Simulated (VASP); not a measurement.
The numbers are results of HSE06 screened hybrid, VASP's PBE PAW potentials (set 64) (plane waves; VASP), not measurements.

A VASP calculation is set up with these files.

KPOINTS:
```
Automatic mesh
0
Gamma
1 1 1
0 0 0
```

**POSCAR**
```
Ga37N36
1
    4.8683178924    -8.4321738171     0.0000000000
    4.8683178924     8.4321738171     0.0000000000
    0.0000000000     0.0000000000    10.5562839808
Ga N
37 36
Direct
  0.2204040295   0.1077777760   0.2436704680
  0.1086762035   0.2208620147   0.0019143928
  0.2134954564   0.0934634756   0.7627207761
  0.1053605732   0.2191799364   0.4844270932
  0.2204982442   0.4458638780   0.2437477292
  0.1088339008   0.5576173622   0.0018441374
  0.2135813994   0.4528780396   0.7626161096
  0.1098080268   0.5564160042   0.4978921228
  0.2221310818   0.7776169786   0.2506270461
  0.1088608231   0.8842672793   0.0019105425
  0.2223522956   0.7775565635   0.7494488170
  0.1098003082   0.8863401764   0.4978970427
  0.5568102679   0.1096696334   0.2475018358
  0.4455804949   0.2207717699   0.0020119143
  0.5585413459   0.1077090797   0.7531749831
  0.4468727937   0.2189052615   0.4834329909
  0.5585828559   0.4459796049   0.2436846574
  0.4455992411   0.5579168597   0.0019194129
  0.5728789490   0.4529116920   0.7628093060
  0.4469058927   0.5610579478   0.4840378092
  0.5567307278   0.7803038737   0.2476190098
  0.4435817086   0.8883670632   0.0003066676
  0.5586918114   0.7838951229   0.7532038752
  0.4441944716   0.8886525066   0.5000758907
  0.8862544673   0.1097521953   0.2477167073
  0.7781816720   0.2229141267   0.0003612655
  0.8825382851   0.1076656750   0.7532165064
  0.7778632094   0.2223032225   0.5001314840
  0.8887512622   0.4443208905   0.2505858830
  0.7822309763   0.5576954264   0.0018902442
  0.8887358945   0.4438918378   0.7494821979
  0.7794607575   0.5562625324   0.4979386440
  0.8887088711   0.7776125370   0.2506096138
  0.7781504792   0.8883174020   0.0003900619
  0.8886763566   0.7775725342   0.7494901977
  0.7778597960   0.8886938191   0.5000725334
  0.3335922751   0.3331293738   0.6174673044
  0.2175262251   0.1020838763   0.4293816821
  0.1095755869   0.2213798819   0.1887354068
  0.2212017424   0.1090446790   0.9454586014
  0.1061948739   0.2194058023   0.6939218276
  0.2176335277   0.4485173712   0.4294820968
  0.1093093536   0.5571475147   0.1874589048
  0.2212259423   0.4452286419   0.9454052650
  0.1093270205   0.5569082845   0.6864410793
  0.2227851592   0.7779053274   0.4383094917
  0.1092062922   0.8852084650   0.1874967015
  0.2224124017   0.7777791402   0.9368106332
  0.1093004608   0.8851383521   0.6865030998
  0.5578367467   0.1086278067   0.4357344270
  0.4450305131   0.2213486906   0.1888771151
  0.5562317033   0.1102701084   0.9398406275
  0.4466791791   0.2196108928   0.6938739719
  0.5638020386   0.4485057464   0.4294329658
  0.4450004520   0.5569245939   0.1887765450
  0.5573943107   0.4452276313   0.9455758151
  0.4468614478   0.5601060681   0.6938677396
  0.5577262179   0.7821082428   0.4358634525
  0.4431461085   0.8881814950   0.1873562812
  0.5562078941   0.7790052834   0.9398571954
  0.4445813954   0.8887191956   0.6884133404
  0.8843486177   0.1087124674   0.4359547038
  0.7783081168   0.2232516659   0.1874184151
  0.8874661685   0.1102295633   0.9398925612
  0.7775882134   0.2216978639   0.6884404254
  0.8883763104   0.4437005377   0.4383162599
  0.7811053497   0.5571585220   0.1874937391
  0.8887967879   0.4441205829   0.9368373847
  0.7811146144   0.5569701811   0.6865166585
  0.8883724164   0.7777563399   0.4383387778
  0.7782530270   0.8882237411   0.1874661132
  0.8887708163   0.7777491340   0.9368380360
  0.7775987628   0.8886738368   0.6884383850
```

### INCAR
```
AEXX = 0.25
ALGO = Normal
EDIFF = 1E-5
ENCUT = 400
GGA = PE
HFSCREEN = 0.2
ISIF = 0
ISMEAR = 0
ISYM = 0
LASPH = .TRUE.
LCHARG = .FALSE.
LHFCALC = .TRUE.
LMAXMIX = 4
LREAL = Auto
LWAVE = .FALSE.
NELECT = 292.0
NELM = 50
NELMIN = 4
PREC = Normal
PRECFOCK = Fast
SIGMA = 0.05
SYSTEM = Ga37N36
```

POTCAR, in this order: Ga N (PBE.64 set). Program: vasp_gam. Read from the step before: WAVECAR.

Output of the run:

OSZICAR:
```
       N       E                     dE             d eps       ncg     rms          rms(c)
DAV:   1    -0.519258736729E+03   -0.51926E+03   -0.23042E+01   373   0.126E+01    0.962E+00
DAV:   2    -0.519420690778E+03   -0.16195E+00   -0.73423E-01   436   0.145E+00    0.659E+00
DAV:   3    -0.519370783835E+03    0.49907E-01   -0.23998E-02   428   0.419E-01    0.383E+00
DAV:   4    -0.519349873479E+03    0.20910E-01   -0.17262E-02   412   0.249E-01    0.217E+00
DAV:   5    -0.519343591939E+03    0.62815E-02   -0.43052E-03   420   0.122E-01    0.121E+00
DAV:   6    -0.519341364272E+03    0.22277E-02   -0.12130E-03   420   0.777E-02    0.669E-01
DAV:   7    -0.519340616975E+03    0.74730E-03   -0.35682E-04   420   0.454E-02    0.372E-01
DAV:   8    -0.519340370323E+03    0.24665E-03   -0.12516E-04   420   0.279E-02    0.206E-01
DAV:   9    -0.519340294408E+03    0.75916E-04   -0.43441E-05   333   0.155E-02    0.114E-01
DAV:  10    -0.519340272880E+03    0.21528E-04   -0.13684E-05   228   0.885E-03    0.624E-02
DAV:  11    -0.519340268455E+03    0.44251E-05   -0.67357E-06   228   0.528E-03
   1 F= -.51934027E+03 E0= -.51934027E+03  d E =-.171528E-15
```

### OUTCAR
```
------------------------ aborting loop because EDIFF is reached ----------------------------------------
  volume of cell :      866.68
      direct lattice vectors                 reciprocal lattice vectors
     4.868317892 -8.432173817  0.000000000     0.102704879 -0.059296690  0.000000000
     4.868317892  8.432173817  0.000000000     0.102704879  0.059296690  0.000000000
     0.000000000  0.000000000 10.556283981     0.000000000  0.000000000  0.094730305
  FREE ENERGIE OF THE ION-ELECTRON SYSTEM (eV)
  ---------------------------------------------------
  free  energy   TOTEN  =      -519.3402684550 eV

  energy  without entropy=     -519.3402684550  energy(sigma->0) =     -519.34026845

  exchange ACFDT corr.  =         0.00000000  see jH, gK, PRB 81, 115126
```
(Selected blocks of OUTCAR.)

The cell is charged, with a uniform compensating background. The supercell is sampled at Γ alone, which is coarse: total energies, pressure and levels can be off, energies of defects by several tenths of an eV.

The cell is a supercell with a defect, built from GaN (wurtzite): Ga_i, charge -1. The gallium interstitial is a donor in GaN, so at this charge the highest filled level is most likely the conduction-band edge rather than a level bound to the defect, and the energy is not that of a true localised acceptor state. The cell's shape comes from a PBE relaxation. The run is not spin-polarised, so no state with unpaired spins was tried.
